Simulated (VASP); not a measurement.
# ZnO (P3m1) in VASP: relaxation of cell and atoms with PBE

Aim: the relaxation of cell and atoms of ZnO with PBE.

All numbers are computed with VASP 6.6.1; they aren't measurements. Logs are shortened: lines on timing, memory, paths and dates and some standing lists are left out, and cuts for length are marked.

## 1. The cell of the first run

The structure is trigonal, space group P3m1 (No. 156). The conventional cell has a = 3.279 Å, b = 3.279 Å, c = 15.882 Å, α = 90.00°, β = 90.00°, γ = 120.00°. Within 2.6 Å of Zn (site symmetry 3m) lie 4 O at 1.99 to 2.01 Å. Within 2.6 Å of Zn (site symmetry 3m) lie 4 O at 1.99 to 2.01 Å. Within 2.6 Å of Zn (site symmetry 3m) lie 4 O at 1.99 to 2.01 Å. Zn (site symmetry 3m) has 4 O at 1.99 to 2.01 Å within 2.6 Å. Within 2.6 Å of Zn (site symmetry 3m) lie 4 O at 1.99 to 2.01 Å. Zn (site symmetry 3m) has 4 O at 1.99 to 2.01 Å within 2.6 Å. Within 2.6 Å of O (site symmetry 3m) lie 4 Zn at 1.99 to 2.01 Å. Within 2.6 Å of O (site symmetry 3m) lie 4 Zn at 1.99 to 2.01 Å.

## 2. Relaxation of cell and atoms, PBE

Contents of INCAR:

```
SYSTEM = ZnO
ALGO = Normal ; EDIFF = 1E-7
EDIFFG = -0.01 ; ENCUT = 600
GGA = PE ; IBRION = 2
ISIF = 3 ; ISMEAR = 0
LASPH = .True. ; LCHARG = .False.
LREAL = .False. ; LWAVE = .False.
NELM = 100 ; NSW = 65
PREC = Accurate ; SIGMA = 0.02
```

Contents of KPOINTS:

```
k-points
0
Gamma
  9 9 2
  0 0 0
```

Contents of POSCAR:

```
ZnO
1.0
    3.2794040732      0.0000000000      0.0000000000
   -1.6397020366      2.8400472367      0.0000000000
    0.0000000000      0.0000000000     15.8818062621
Zn O
6 6
Direct
    0.0000000000      0.0000000000      0.0000000000
    0.3333333333      0.6666666667      0.1666666667
    0.0000000000      0.0000000000      0.3333333333
    0.6666666667      0.3333333333      0.5000000000
    0.0000000000      0.0000000000      0.6666666667
    0.3333333333      0.6666666667      0.8333333333
    0.0000000000      0.0000000000      0.1250000000
    0.3333333333      0.6666666667      0.2916666667
    0.0000000000      0.0000000000      0.4583333333
    0.6666666667      0.3333333333      0.6250000000
    0.0000000000      0.0000000000      0.7916666667
    0.3333333333      0.6666666667      0.9583333333
```

Potentials or basis: VASP PAW PBE potentials, release 64 (Zn, O).

Launch:

```
$ cat potpaw_PBE.64/Zn/POTCAR potpaw_PBE.64/O/POTCAR > POTCAR
$ mpirun -np 1 vasp_std > vasp.out
```

OUTCAR:

```text
SYSTEM = ZnO
   EDIFF = 1E-7
   EDIFFG = -0.01
   ENCUT = 600
   GGA = PE
   IBRION = 2
   ISIF = 3
   ISMEAR = 0
   LASPH = .True.
   LREAL = .False.
   NELM = 100
   NSW = 65
   PREC = Accurate

 ion  position               nearest neighbor table
   1  0.000  0.000  0.000-   7 1.99  12 2.01  12 2.01  12 2.01
   2  0.333  0.667  0.167-   8 1.99   7 2.01   7 2.01   7 2.01
   3  0.000  0.000  0.333-   9 1.99   8 2.01   8 2.01   8 2.01
   4  0.667  0.333  0.500-  10 1.99   9 2.01   9 2.01   9 2.01
   5  0.000  0.000  0.667-  11 1.99  10 2.01  10 2.01  10 2.01
   6  0.333  0.667  0.833-  12 1.99  11 2.01  11 2.01  11 2.01
   7  0.000  0.000  0.125-   1 1.99   2 2.01   2 2.01   2 2.01
   8  0.333  0.667  0.292-   2 1.99   3 2.01   3 2.01   3 2.01
   9  0.000  0.000  0.458-   3 1.99   4 2.01   4 2.01   4 2.01
  10  0.667  0.333  0.625-   4 1.99   5 2.01   5 2.01   5 2.01
  11  0.000  0.000  0.792-   5 1.99   6 2.01   6 2.01   6 2.01
  12  0.333  0.667  0.958-   6 1.99   1 2.01   1 2.01   1 2.01

  LATTYP: Found a hexagonal cell.
 ALAT       =     3.2794040732
 C/A-ratio  =     4.8428939855

  Lattice vectors:

 A1 = (   3.2794040732,   0.0000000000,   0.0000000000)
 A2 = (  -1.6397020366,   2.8400472367,   0.0000000000)
 A3 = (   0.0000000000,   0.0000000000,  15.8818062621)

Analysis of symmetry for initial positions (statically):
=====================================================================
 Subroutine PRICEL returns:
 Original cell was already a primitive cell.

 Routine SETGRP: Setting up the symmetry group for a
 hexagonal supercell.

 Subroutine GETGRP returns: Found  6 space group operations
 (whereof  6 operations were pure point group operations)
 out of a pool of 24 trial point group operations.

The static configuration has the point symmetry C_3v.

Analysis of symmetry for dynamics (positions and initial velocities):
=====================================================================
 Subroutine PRICEL returns:
 Original cell was already a primitive cell.

 Routine SETGRP: Setting up the symmetry group for a
 hexagonal supercell.

 Subroutine GETGRP returns: Found  6 space group operations
 (whereof  6 operations were pure point group operations)
 out of a pool of 24 trial point group operations.

The dynamic configuration has the point symmetry C_3v.

 Subroutine INISYM returns: Found  6 space group operations
 (whereof  6 operations are pure point group operations),
 and found     1 'primitive' translations

----------------------------------------------------------------------------------------

                                     Primitive cell

  volume of cell :     147.9178

  direct lattice vectors                    reciprocal lattice vectors
     3.279404073  0.000000000  0.000000000     0.304933451  0.176053410  0.000000000
    -1.639702037  2.840047237  0.000000000     0.000000000  0.352106820  0.000000000
     0.000000000  0.000000000 15.881806262     0.000000000  0.000000000  0.062965130

  length of vectors
     3.279404073  3.279404073 15.881806262     0.352106820  0.352106820  0.062965130

  position of ions in fractional coordinates (direct lattice)
     0.000000000  0.000000000  0.000000000
     0.333333333  0.666666667  0.166666667
     0.000000000  0.000000000  0.333333333
     0.666666667  0.333333333  0.500000000
     0.000000000  0.000000000  0.666666667
     0.333333333  0.666666667  0.833333333
     0.000000000  0.000000000  0.125000000
     0.333333333  0.666666667  0.291666667
     0.000000000  0.000000000  0.458333333
     0.666666667  0.333333333  0.625000000
     0.000000000  0.000000000  0.791666667
     0.333333333  0.666666667  0.958333333

  ion indices of the primitive-cell ions
   primitive index   ion index
                 1           1
                 2           2
                 3           3
                 4           4
                 5           5
                 6           6
                 7           7
                 8           8
                 9           9
                10          10
                11          11
                12          12

----------------------------------------------------------------------------------------

 KPOINTS: k-points

Automatic generation of k-mesh.
 Grid dimensions read from file:
 generate k-points for:    9    9    2

 Generating k-lattice:

  Cartesian coordinates                     Fractional coordinates (reciprocal lattice)
     0.033881495  0.019561490  0.000000000     0.111111111  0.000000000  0.000000000
     0.000000000  0.039122980  0.000000000     0.000000000  0.111111111  0.000000000
     0.000000000  0.000000000  0.031482565     0.000000000  0.000000000  0.500000000

  Length of vectors
     0.039122980  0.039122980  0.031482565

  Shift w.r.t. Gamma in fractional coordinates (k-lattice)
     0.000000000  0.000000000  0.000000000

 Subroutine IBZKPT returns following result:
 ===========================================

 Found     24 irreducible k-points:

 Following reciprocal coordinates:
            Coordinates               Weight
  0.000000  0.000000  0.000000      1.000000
  0.111111  0.000000  0.000000      6.000000
  0.222222  0.000000  0.000000      6.000000
  0.333333  0.000000  0.000000      6.000000
  0.444444  0.000000  0.000000      6.000000
  0.111111  0.111111  0.000000      6.000000
[... 16 lines left out ...]
  0.333333  0.222222  0.500000     12.000000
  0.333333  0.333333  0.500000      2.000000
   k-points           NKPTS =     24   k-points in BZ     NKDIM =     24   number of bands    NBANDS=     64
   number of dos      NEDOS =    301   number of ions     NIONS =     12
   total plane-waves  NPLWV = 100352
   dimension x,y,z NGX =    28 NGY =   28 NGZ =  128
   dimension x,y,z NGXF=    56 NGYF=   56 NGZF=  256
   ions per type =               6   6
   NGX,Y,Z   is equivalent  to a cutoff of  14.19, 14.19, 13.40 a.u.
   NGXF,Y,Z  is equivalent  to a cutoff of  28.39, 28.39, 26.80 a.u.
 SYSTEM =  ZnO
   PREC   = accura    normal or accurate (medium, high low for compatibility)
   ISTART =      0    job   : 0-new  1-cont  2-samecut
   ICHARG =      2    charge: 1-file 2-atom 10-const
   ISPIN  =      1    spin polarized calculation?
   LNONCOLLINEAR =      F non collinear calculations
   LSORBIT =      F    spin-orbit coupling
   LASPH  =      T    aspherical Exc in radial PAW
   ENCUT  =  600.0 eV  44.10 Ry    6.64 a.u.   6.55  6.55 31.72*2*pi/ulx,y,z
   NELM   =    100;   NELMIN=  2; NELMDL= -5     # of ELM steps
   EDIFF  = 0.1E-06   stopping-criterion for ELM
   LREAL  =      F    real-space projection
   EDIFFG = -.1E-01   stopping-criterion for IOM
   NSW    =     65    number of steps for IOM
   IBRION =      2    ionic relax: 0-MD 1-quasi-New 2-CG
   NFREE  =      1    steps in history (QN), initial steepest desc. (CG)
   ISIF   =      3    stress and relaxation
   ISYM   =      2    0-nonsym 1-usesym 2-fastsym
   POTIM  = 0.5000    time-step for ionic-motion
   TEBEG  =    0.0;   TEEND  =   0.0 temperature during run
   PSTRESS=    0.0 pullay stress
   NELECT =     108.0000    total number of electrons
   NUPDOWN=      -1.0000    fix difference up-down
   EMIN   =  10.00;   EMAX   =-10.00  energy-range for DOS
   EFERMI =   0.00;   METHOD = LEGACY
   ISMEAR =     0;   SIGMA  =   0.02  broadening in eV -4-tet -1-fermi 0-gaus
   EFERMI_NEDOS =   21; number of points for ismear=-14 and -15
   IALGO  =     38    algorithm
   IMIX   =      4    mixing-type and parameters
     AMIX     =   0.40;   BMIX     =  1.00
     AMIX_MAG =   1.60;   BMIX_MAG =  1.00
  volume/ion in A,a.u.               =      12.33        83.18
  Fermi-wavevector in a.u.,A,eV,Ry     =   1.474153  2.785746 29.567197  2.173128
  Thomas-Fermi vector in A             =   2.588959
   LORBIT       =      0    0 simple, 1 ext, 2 COOP (PROOUT), +10 PAW based schemes
   GGA     = PE    functional components
   LHFCALC =     F    Hartree Fock is set to
   AEXX    =    0.0000 exact exchange contribution
   IVDW    =     0    specifies the selected vdW correction
   LEPSILON=     F    determine dielectric tensor
   LRPA    =     F    only Hartree local field effects (RPA)
 conjugate gradient relaxation of ions
 non-spin polarized calculation
 Gauss-broadening in eV      SIGMA  =   0.02
  energy-cutoff  :      600.00
  volume of cell :      147.92
 maximum number of plane-waves:      5019
 NGX is ok and might be reduce to    28
   NGX = 13   NGY = 13   NGZ = 63

--------------------------------------- Ionic step        1  -------------------------------------------

 number of electron     107.9999993 magnetization

 Free energy of the ion-electron system (eV)
  ---------------------------------------------------
  ext. energy  EPLUGINS =         0.00000000
  ---------------------------------------------------
  free energy    TOTEN  =       -53.55785373 eV

  energy without entropy =      -53.55785373  energy(sigma->0) =      -53.55785373

------------------------ aborting loop because EDIFF is reached ----------------------------------------

  FORCE on cell =-STRESS in cart. coord.  units (eV):
  Direction    XX          YY          ZZ          XY          YZ          ZX
  --------------------------------------------------------------------------------------
  -------------------------------------------------------------------------------------
  Total        0.0420885      0.0420885      1.8700723      0.0000000      0.0000000      0.0000000
  in kB        0.4558834      0.4558834     20.2557625      0.0000000      0.0000000      0.0000000
  external PRESSURE =       7.0558431 kB  Pullay stress =       0.0000000 kB
[... 123 lines left out ...]
  energy  without entropy=      -53.5665078152  energy(sigma->0) =      -53.56650782

--------------------------------------- Ionic step        4  -------------------------------------------

 number of electron     107.9999994 magnetization

 Free energy of the ion-electron system (eV)
  ---------------------------------------------------
  ext. energy  EPLUGINS =         0.00000000
  ---------------------------------------------------
  free energy    TOTEN  =       -53.56666954 eV

  energy without entropy =      -53.56666954  energy(sigma->0) =      -53.56666954

 E-fermi :   1.0040     XC(G=0): -10.7032

 val. band max:        0.8526932771   @ k =   0.0000   0.0000   0.0000
 cond. band min:       1.5327881715   @ k =   0.0000   0.0000   0.0000
 fundamental gap:      0.6800948944
 Fermi energy:         1.0040299659

 k-point     1 :       0.0000    0.0000    0.0000
  band No.  band energies     occupation
      1     -16.9285      2.00000
      2     -16.7763      2.00000
      3     -16.7656      2.00000
      4     -16.4514      2.00000
      5     -16.4410      2.00000
      6     -16.2752      2.00000
[... 1636 lines left out ...]
  FREE ENERGIE OF THE ION-ELECTRON SYSTEM (eV)
  ---------------------------------------------------
  free  energy   TOTEN  =       -53.5666695429 eV

  energy  without entropy=      -53.5666695429  energy(sigma->0) =      -53.56666954

 reached required accuracy - stopping structural energy minimisation
```

It took 10 min on 1 thread of Intel Xeon 6975P-C (Granite Rapids), shared host; peak memory 0.42 GiB.

What came out:

* Free energy: -53.5667 eV
* Relaxed volume: 12.39 Å³/atom
* Relaxed cell: a = 3.278 Å, b = 3.278 Å, c = 15.969 Å, α = 90.00°, β = 90.00°, γ = 120.00°
* Space group after relaxing (to 0.1 Å): P3m1 (No. 156)
* Energy gained by relaxing: 0.7 meV/atom
* Ionic steps: 4
* Pressure after relaxing: 0.0 GPa
* Largest force after relaxing: 0.010 eV/Å
* Band gap on the k mesh: 0.68 eV

Forces on the atoms (eV/Å):
```
Zn   0.000  0.000 -0.003
Zn   0.000  0.000 -0.010
Zn   0.000  0.000 -0.007
Zn   0.000  0.000 -0.004
Zn   0.000  0.000 -0.005
Zn   0.000  0.000  0.001
O    0.000  0.000  0.004
O    0.000  0.000 -0.002
O    0.000  0.000  0.005
O    0.000  0.000  0.004
O    0.000  0.000  0.007
O    0.000  0.000  0.009
```

Stress tensor (GPa, compression positive):
```
 0.09  0.00  0.00
 0.00  0.09  0.00
 0.00  0.00 -0.04
```

The path:
```csv
step,energy change (eV),largest force (eV/Å),pressure (GPa),volume (Å³)
1,0.0000,0.1472,0.71,147.92
2,-0.0080,0.0205,-0.36,149.08
3,-0.0087,0.0219,-0.14,148.83
4,-0.0088,0.0097,0.05,148.62
```

Final structure:
```xyz
12
Lattice="3.2782 0.0000 0.0000 -1.6391 2.8390 0.0000 0.0000 0.0000 15.9691" Properties=species:S:1:pos:R:3 pbc="T T T"
Zn    3.2782    0.0000   15.9642
Zn    0.0000    1.8927    2.6565
Zn    0.0000    0.0000    5.3163
Zn    1.6391    0.9463    7.9802
Zn    1.6391    2.8390   10.6397
Zn    0.0000    1.8927   13.3033
O     0.0000    0.0000    2.0011
O     0.0000    1.8927    4.6618
O     0.0000    0.0000    7.3258
O     1.6391    0.9463    9.9850
O     0.0000    0.0000   12.6489
O     0.0000    1.8927   15.3089
```
